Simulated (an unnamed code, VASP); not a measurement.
## SiTe2: VASP beside the unnamed code

Wanted: the spread between two codes on one cell, functional and k mesh. The cell is generated by rule, not measured, and may not be a known phase. The cell is taken from a series of runs on this material, whose earlier steps may have relaxed, scaled, displaced or heated it; both programs get it as it stands.

Calculated with the unnamed code; plane waves, with VASP 6.6.1 beside it; PBEsol.

The structure was built from a prototype and need not be the compound's stable phase.

### Step 1. Set-up

Symmetry: P4_2/nmc, No. 137, tetragonal system. Conventional cell: a = 4.833 Å, b = 4.833 Å, c = 6.835 Å, α = 90.00°, β = 90.00°, γ = 90.00°. Nearest to Si lie 4 Te at 2.66 Å. Te has 2 Si at 2.66 Å nearest. Farther neighbours and most contacts between anions are not listed.

Coordinates:

```cif
data_structure
_symmetry_space_group_name_H-M 'P4_2/nmc:1'
_symmetry_Int_Tables_number 137
_cell_length_a 4.8334
_cell_length_b 4.8334
_cell_length_c 6.8355
_cell_angle_alpha 90.000
_cell_angle_beta 90.000
_cell_angle_gamma 90.000
_cell_volume 159.69
loop_
_atom_site_label
_atom_site_type_symbol
_atom_site_symmetry_multiplicity
_atom_site_Wyckoff_symbol
_atom_site_fract_x
_atom_site_fract_y
_atom_site_fract_z
_atom_site_occupancy
Si1 Si 2 a 0.50000 0.50000 0.50000 1
Te1 Te 4 d 0.00000 0.50000 0.83778 1
```

### Step 2. The unnamed code: single point, PBEsol, pair 1

The unnamed code runs on its default PAW (the set named soft_2) files.

A single point takes one fixed geometry, so differences don't come from the geometry; what else differs is listed under the comparison.

Contents of input.yaml:

```yaml
crystal:
  lattice:
    - [0.0, -3.417725295, -3.417725295]
    - [0.0, 3.417725295, -3.417725295]
    - [6.83545059, 0.0, 0.0]
  atoms:
    - { symbol: Si, position: [0.5, 0.5, 0.5] }
    - { symbol: Si, position: [0.0, 0.0, 0.0] }
    - { symbol: Te, position: [0.0, 0.5, 0.8377776808] }
    - { symbol: Te, position: [0.5, 0.0, 0.1622223192] }
    - { symbol: Te, position: [1.0, 0.5, 0.3377776808] }
    - { symbol: Te, position: [0.5, 0.0, 0.6622223192] }
kpoints:
  mp_grid: { grid: [6, 6, 6] }
hamiltonian:
  xc: pbesol
scf:
  occupations: { method: methfessel_paxton, width: 0.15 }
output:
  forces: true
  stress: true
  eigenvalues: true
```

Run with:

```
$ dft run input.yaml --threads 4 --pin off --max-ram 7168MiB --backend cpu --events-out ev --progress --plain --runs-dir out
```

Numbers of over 12 decimals in the logs are rounded to 6 here.

What it wrote:

```text
Engine: dft, aarch64-unknown-linux-gnu
Pseudopotentials: kind: paw
Pseudopotential: Si, paw, valence charge 4, recommended cutoff 420 eV (normal), Si.paw
Pseudopotential: Te, paw, valence charge 16, recommended cutoff 420 eV (normal), Te.paw
Functional definition: PBEsol
  exchange = pbesol_x
  correlation = pbesol_c
Crystal: 6 atoms, lattice volume = 159.688 Å³
Basis set: ecut = 420 eV, 3059 PW (Γ), exchange–correlation on 72×72×96 points (8 copies of the dense FFT grid, shifted against one another)
Bands: 44, of which v1, the nominal top of the filled ones, is band 36 counted from 1 (35 counted from 0)
Symmetry: 16 space group operations
Space group: P42/nmc (ITA 137), of the structure as read, at distance tolerance 5.4e-5 Å
k-points: 40 of 216
Non-local potential: Si, projectors of the file, l = 0: 2, l = 1: 2, l = 2: 2
Non-local potential: Te, projectors of the file, l = 0: 2, l = 1: 2, l = 2: 2, l = 3: 2
PAW form: soft (Blöchl's): semilocal exchange-correlation on the pseudo side does not see the compensation charge
PAW frozen core: Si, regenerated for the run's functional, and the local potential with it (the file was generated under x = pbe(κ = 0.804, μ = 0.219515), c = pbe(β = 0.066725))
PAW frozen core: Te, regenerated for the run's functional, and the local potential with it (the file was generated under x = pbe(κ = 0.804, μ = 0.219515), c = pbe(β = 0.066725))
PAW one-centre angular grid: Si, 110 points (default); XC on 64 Gauss nodes
PAW one-centre angular grid: Te, 590 points (default); XC on 64 Gauss nodes
Initial density: superposition of atomic densities (neutral atoms: chi_scale 0, normalization atom), corrected by the library's trained network
Initial wavefunctions: pseudopotential atomic-orbital guess
Functional: x = pbesol(κ = 0.804, μ = 0.123457), c = pbesol(β = 0.046)
SCF iter   1: F=—  HF=-28847.364016 eV  |F-HF|=—  |Δ(HF+E_count)|=         —  Δρ=2.77e-3  dr2=1.55e-2  ethr=1.77e-3  ⟨swp⟩=7.7  Hψ=7481  notcnv=0
preconditioner: auto → Kerker (q_TF=auto, 2.389 Å⁻¹)  [metal: Δε(μ)=0.033 eV  Ē_g=8.126 eV  σ=0.150 eV  W_gap=0.19  n_scr=36 (ndim 8)  ℏωp=16.6 eV  f_vac=0.010  D(μ)=3.09/eV (n_scr^D=20)]
SCF iter   2: F=—  HF=-28847.359367 eV  |F-HF|=—  |Δ(HF+E_count)|=   4.65e-3  S|Δr|=    0.00e0  Δρ=1.76e-3  dr2=5.02e-3  ethr=2.16e-5  ⟨swp⟩=2.5  Hψ=3205  notcnv=0
SCF iter   3: F=—  HF=-28847.358869 eV  |F-HF|=—  |Δ(HF+E_count)|=   4.98e-4  S|Δr|=    0.00e0  Δρ=5.76e-4  dr2=4.78e-4  ethr=6.97e-6  ⟨swp⟩=2.0  Hψ=3098  notcnv=0
SCF iter   4: F=—  HF=-28847.358477 eV  |F-HF|=—  |Δ(HF+E_count)|=   3.92e-4  S|Δr|=    0.00e0  Δρ=2.86e-4  dr2=1.20e-4  ethr=6.63e-7  ⟨swp⟩=2.0  Hψ=3071  notcnv=0
SCF iter   5: F=—  HF=-28847.358447 eV  |F-HF|=—  |Δ(HF+E_count)|=   2.94e-5  S|Δr|=    0.00e0  Δρ=1.22e-4  dr2=2.83e-5  ethr=1.66e-7  ⟨swp⟩=2.0  Hψ=3100  notcnv=0
SCF iter   6: F=—  HF=-28847.358427 eV  |F-HF|=—  |Δ(HF+E_count)|=   2.00e-5  S|Δr|=    0.00e0  Δρ=2.99e-5  dr2=2.00e-6  ethr=3.93e-8  ⟨swp⟩=2.0  Hψ=3097  notcnv=0
SCF iter   7: F=—  HF=-28847.358427 eV  |F-HF|=—  |Δ(HF+E_count)|=   7.18e-7  S|Δr|=    0.00e0  Δρ=5.51e-6  dr2=1.20e-7  ethr=2.78e-9  ⟨swp⟩=2.0  Hψ=3103  notcnv=0
SCF iter   8: F=-28847.358427 eV  HF=-28847.358427 eV  |F-HF|=4.15e-8  |Δ(HF+E_count)|=   3.54e-8  S|Δr|=    0.00e0  Δρ=4.97e-6  dr2=4.44e-8  ethr=1.39e-10  ⟨swp⟩=9.7  Hψ=6973  notcnv=0
SCF 1 converged in 8 iterations: F = -28847.358427 eV  dr2 = 4.44e-8
  greatest PAW one-centre occupation: 0.998 electrons in one spin orbital (limit 2), on the Te atom at site 4 (counted from 0), in its partial waves of l = 2
SCF converged after 8 iterations
Stability not checked: this state was not tested for a lower state beside it, because cold or Methfessel-Paxton smearing, or corrected tetrahedra, fill the levels in a way that the test cannot read (fill_not_monotonic; see scf.lower_state_search)
Free energy (F): -28847.358427 eV
Harris-Foulkes:  -28847.358427 eV  (|F-HF|=4.15e-8)
Internal energy: -28847.363846 eV  (E = F + TS)
E sigma→0 (E₀):  -28847.359781 eV
Entropy (-TS):   0.005419 eV (0.903 meV/atom)
Fermi energy:    9.222217 eV
--- Per-component energies (eV) ---
  E_band       = -982.818739
  E_kinetic    = 803.163357
  E_local      = -5043.586356  (includes V_loc(G=0)·N_el)
  E_nonlocal   = -1179.980532
  E_hartree    = 3236.621362
  E_xc         = -603.769451
  E_vxc        = -511.367972  (∫ρ·V_xc dr)
  E_paw        = -19335.036414  (= ΣΔE_a)
  E_vpaw       = -1524.275981  (= ΣTr[D̂ρ^β])
  E_aug_tail   = -0.000784  (compensation charges beyond the density's cutoff)
  E_ewald      = -6726.337410
  E_core_change = 1.562382  (= ΣΔE_core)
  E_smearing   = 0.005419  (= −TS)
  E_closure    = 0.000000  (closes the sum)
  Σ components = -28847.358427   (vs F -28847.358427, Δ=0.00e0)
--- Forces (eV/Å), atoms counted from 1 ---
  atom   1  Si     0.00000000    -0.00000000    -0.00000000
  atom   2  Si    -0.00000000    -0.00000000     0.00000000
  atom   3  Te    -0.27963255    -0.00000000    -0.00000000
  atom   4  Te     0.27963255     0.00000000    -0.00000000
  atom   5  Te    -0.27963255    -0.00000000     0.00000000
  atom   6  Te     0.27963255     0.00000000     0.00000000
  max |Σ_I F_I| component: 1.30e-18 eV/Å
--- Stress (GPa, compression-positive) ---
        1.097451      -0.000000       0.000000
       -0.000000       0.253016       0.000000
        0.000000      -0.000000       0.253016
  P = ⅓ Tr σ = 0.5345 GPa (5.345 kbar)
--- Band table (eV; the first three rows and the last of 40) ---
  k-point 0: bands = [... 32 lower, 6.8035, 6.8584, 8.2826, 9.4537, 9.4537, 9.7654, 11.3099, 11.4997, ... 4 higher]
  k-point 1: bands = [... 32 lower, 7.0769, 7.0769, 8.2633, 9.5020, 9.5020, 9.5801, 10.7779, 11.2725, ... 4 higher]
  k-point 2: bands = [... 32 lower, 7.4491, 7.4491, 7.8720, 9.3796, 9.5927, 9.5927, 9.8561, 10.7596, ... 4 higher]
  k-point 39: bands = [... 32 lower, 8.1441, 8.1441, 8.5308, 8.5308, 12.0445, 12.0445, 12.2482, 12.2482, ... 4 higher]
```

Elapsed: 4.2 s, on 4 threads of Arm Neoverse V2, shared host.

The run ends at a pressure of 0.53 GPa, with forces up to 0.28 eV/Å.

### Step 3. VASP: single point, PBEsol, pair 1

The same cell, functional, mesh and smearing now go to VASP, with its own data sets.

Lines of VASP's logs that name or quote its potential files are left out.

Contents of INCAR:

```
SYSTEM = SiTe2
PREC = Accurate
ENCUT = 500
EDIFF = 1E-06
NELM = 120
ISMEAR = 1
SIGMA = 0.15
LREAL = .FALSE.
ALGO = Normal
GGA = PS
NBANDS = 22
LORBIT = 11
LWAVE = .FALSE.
LCHARG = .FALSE.
ISIF = 2
LASPH = .TRUE.
GGA_COMPAT = .FALSE.
KPAR = 2
```

Contents of POSCAR:

```
SiTe2
1.0
    0.0000000000     -3.4177252950     -3.4177252950
    0.0000000000      3.4177252950     -3.4177252950
    6.8354505900      0.0000000000      0.0000000000
Si Te
2 4
Direct
    0.5000000000      0.5000000000      0.5000000000
    0.0000000000      0.0000000000      0.0000000000
    0.0000000000      0.5000000000      0.8377776808
    0.5000000000      0.0000000000      0.1622223192
    0.0000000000      0.5000000000      0.3377776808
    0.5000000000      0.0000000000      0.6622223192
```

Contents of KPOINTS:

```
Automatic mesh
0
Gamma
6 6 6
0 0 0
```

Potentials, in the order of the species: Si and Te (PBE family, release 64).

Run with:

```
$ mpirun -np 2 vasp_std
```

What it wrote:

```text
[banner, memory and clock lines left out]
running    2 mpi-ranks, on    1 nodes
 distrk:  each k-point on    1 cores,    2 groups
 distr:  one band on    1 cores,    1 groups

 POSCAR found type information on POSCAR SiTe
 POSCAR found :  2 types and       6 ions
|                                                                             |
|               ----> ADVICE to this user running VASP <----                  |
|                                                                             |
|     You enforced a specific xc type in the INCAR file but a different       |
|     [... a line on the potential file left out ...]
|     I HOPE YOU KNOW WHAT YOU ARE DOING!                                     |
|                                                                             |

 LDA part: xc-table for (Slater+PW92), standard interpolation
 POSCAR, INCAR and KPOINTS ok, starting setup
 FFT: planning ... GRIDC
 FFT: planning ... GRID_SOFT
 FFT: planning ... GRID
 WAVECAR not read
 entering main loop
       N       E                     dE             d eps       ncg     rms          rms(c)
DAV:   1     0.125787814016E+03    0.12579E+03   -0.11613E+04  1760   0.114E+03
DAV:   2    -0.139699730459E+02   -0.13976E+03   -0.13310E+03  2280   0.168E+02
DAV:   3    -0.237539171890E+02   -0.97839E+01   -0.95111E+01  2222   0.464E+01
DAV:   4    -0.240002010413E+02   -0.24628E+00   -0.24509E+00  2306   0.835E+00
DAV:   5    -0.240060912070E+02   -0.58902E-02   -0.58891E-02  2274   0.128E+00    0.141E+01
DAV:   6    -0.239461892237E+02    0.59902E-01   -0.26576E-02  2138   0.828E-01    0.837E+00
DAV:   7    -0.239164718816E+02    0.29717E-01   -0.47815E-02  1990   0.109E+00    0.359E-01
DAV:   8    -0.239165164684E+02   -0.44587E-04   -0.32773E-03  2118   0.314E-01    0.250E-01
DAV:   9    -0.239165091121E+02    0.73564E-05   -0.17712E-04  2318   0.755E-02    0.132E-01
DAV:  10    -0.239164841487E+02    0.24963E-04   -0.27868E-05  2080   0.264E-02    0.107E-02
DAV:  11    -0.239164841618E+02   -0.13164E-07   -0.18398E-06  1336   0.763E-03
   1 F= -.23916484E+02 E0= -.23918347E+02  d E =0.558959E-02
```

OUTCAR, selected parts (step 3):

```text
ion  position               nearest neighbor table
   1  0.500  0.500  0.500-   5 2.66   6 2.66   6 2.66   5 2.66   4 3.34   3 3.34   3 3.34   4 3.34

  LATTYP: Found a simple tetragonal cell.
 ALAT       =     4.8333934647
 C/A-ratio  =     1.4142135624

 Subroutine GETGRP returns: Found 16 space group operations
 (whereof  8 operations were pure point group operations)

The static configuration has the point symmetry D_2d.
 The point group associated with its full space group is D_4h.

 Found     40 irreducible k-points:

   k-points           NKPTS =     40   k-points in BZ     NKDIM =     40   number of bands    NBANDS=     22

   dimension x,y,z NGX =    36 NGY =   36 NGZ =   50
   dimension x,y,z NGXF=    72 NGYF=   72 NGZF=  100

   ENCUT  =  500.0 eV  36.75 Ry    6.06 a.u.   8.81  8.81 12.46*2*pi/ulx,y,z

   NELECT =      32.0000    total number of electrons

 k-points in reciprocal lattice and weights: Automatic mesh
   0.00000000  0.00000000  0.00000000       0.005
   0.16666667  0.00000000  0.00000000       0.019
   0.33333333  0.00000000  0.00000000       0.019
   0.50000000  0.00000000  0.00000000       0.009
   0.16666667  0.16666667  0.00000000       0.019
   0.33333333  0.16666667  0.00000000       0.037
   0.50000000  0.16666667  0.00000000       0.019
   0.33333333  0.33333333  0.00000000       0.019
   0.50000000  0.33333333  0.00000000       0.019
[...]
0.50000000  0.33333333  0.50000000       0.019
   0.50000000  0.50000000  0.50000000       0.005

 average (electrostatic) potential at core
       1 -83.1948       2 -83.1948       3 -87.5957       4 -87.5957       5 -87.5957
       6 -87.5957

 E-fermi :   6.7385

 k-point     1 :       0.0000    0.0000    0.0000
  band No.  band energies     occupation
    ...
     11       3.3402      2.00000
     12       4.3183      2.00000
     13       4.3183      2.00000
     14       4.3694      2.00000
     15       5.7956      2.00000
     16       6.9679     -0.05264
     17       6.9679     -0.05264
     18       7.2784     -0.00000
     19       8.8315     -0.00000
     20       9.0193     -0.00000
    ...

 k-point     2 :       0.1667    0.0000    0.0000
  band No.  band energies     occupation
    ...
     13       4.7897      2.00000
     14       5.0074      2.00000
     15       6.4127      2.00883
     16       6.4938      2.04324
     17       6.5052      2.05031
     18       7.7115     -0.00000
     19       8.0877     -0.00000
     20       8.8145     -0.00000
     21       9.8334      0.00000
     22      10.1103      0.00000

 k-point     3 :       0.3333    0.0000    0.0000
  band No.  band energies     occupation
    ...
     12       4.7647      2.00000
     13       5.6230      2.00000
     14       5.7818      2.00000
     15       5.9932      2.00000
     16       6.0091      2.00000
     17       7.2958     -0.00000
     18       7.5296     -0.00000
     19       8.8211     -0.00000
     20       8.9966     -0.00000
     21       9.1217     -0.00000
    ...

  Total        1.1473681      0.4053525      0.4053525      0.0000000      0.0000000     -0.0000000
  in kB       11.5117646      4.0669798      4.0669798      0.0000000      0.0000000     -0.0000000
  external PRESSURE =       6.5485747 kB  Pullay stress =       0.0000000 kB

  energy-cutoff  :      500.00
  volume of cell :      159.69
      direct lattice vectors                 reciprocal lattice vectors
     0.000000000 -3.417725295 -3.417725295     0.000000000 -0.146296135 -0.146296135
     0.000000000  3.417725295 -3.417725295     0.000000000  0.146296135 -0.146296135
     6.835450590  0.000000000  0.000000000     0.146296135  0.000000000  0.000000000

 POSITION                                       TOTAL-FORCE (eV/Angst)
 -----------------------------------------------------------------------------------
      3.41773      0.00000     -3.41773         0.000000      0.000000      0.000000
      0.00000      0.00000      0.00000         0.000000     -0.000000     -0.000000
      5.72659      1.70886     -1.70886        -0.291834      0.000000     -0.000000
      1.10886     -1.70886     -1.70886         0.291834     -0.000000     -0.000000
      2.30886      1.70886     -1.70886        -0.291834      0.000000      0.000000
      4.52659     -1.70886     -1.70886         0.291834      0.000000      0.000000
 -----------------------------------------------------------------------------------
    total drift:                                0.000000      0.000000      0.000000

  FREE ENERGIE OF THE ION-ELECTRON SYSTEM (eV)
  ---------------------------------------------------
  free  energy   TOTEN  =       -23.9164841618 eV

  energy  without entropy=      -23.9220737561  energy(sigma->0) =      -23.91834736

 total charge
# of ion       s       p       d       tot
------------------------------------------
    1        0.869   0.654   0.000   1.522
    2        0.869   0.654   0.000   1.522
    3        1.410   1.878   0.050   3.338
    4        1.410   1.878   0.050   3.338
    5        1.410   1.878   0.050   3.338
    6        1.410   1.878   0.050   3.338
--------------------------------------------------
tot          7.377   8.818   0.201  16.396

[... 3 further parts left out ...]
```

The run ends at a pressure of 0.65 GPa, with forces up to 0.29 eV/Å.

### Step 4. Side by side

Known differences besides the potentials themselves: the data sets hold 72 valence electrons in the unnamed code (on its default PAW (the set named soft_2) files) and 32 in VASP; the cutoff is 420 eV in the unnamed code and 500 eV in VASP; the unnamed code makes its cores anew for this functional, VASP keeps those of its PBE data sets. Total energies have different zeros and are not compared.

The two programs side by side:

| quantity | unnamed code | VASP | difference |
| --- | --- | --- | --- |
| pressure (GPa) | 0.53 | 0.65 | -0.12 |

Forces (eV/Å; atoms numbered as in POSCAR):

| atom | unnamed code x, y, z | VASP x, y, z |
| --- | --- | --- |
| Si1 | 0.000, 0.000, 0.000 | 0.000, 0.000, 0.000 |
| Si2 | 0.000, 0.000, 0.000 | 0.000, 0.000, 0.000 |
| Te3 | -0.280, 0.000, 0.000 | -0.292, 0.000, 0.000 |
| Te4 | 0.280, 0.000, 0.000 | 0.292, 0.000, 0.000 |
| Te5 | -0.280, 0.000, 0.000 | -0.292, 0.000, 0.000 |
| Te6 | 0.280, 0.000, 0.000 | 0.292, 0.000, 0.000 |

The forces differ by 5.8 meV/Å r.m.s., which is 4.2 % of the r.m.s. force of 0.138 eV/Å (both taken over all components).

(Part 1 of 2 ends here.)

[Lines on the potential files, build, host, timing and source positions are cut from VASP's logs without a mark.]

[Logs are printed without paths, hosts, clocks, repeated set-up lines and the standing remarks that a program may print on its own settings, such as how far it seeks lower states.]

[Hosts, paths, dates, database ids (printed as entryN), source tags and the programs' standing remarks are cut or masked in the printed files.]

[VASP runs that did not converge can be left out without a line of their own.]
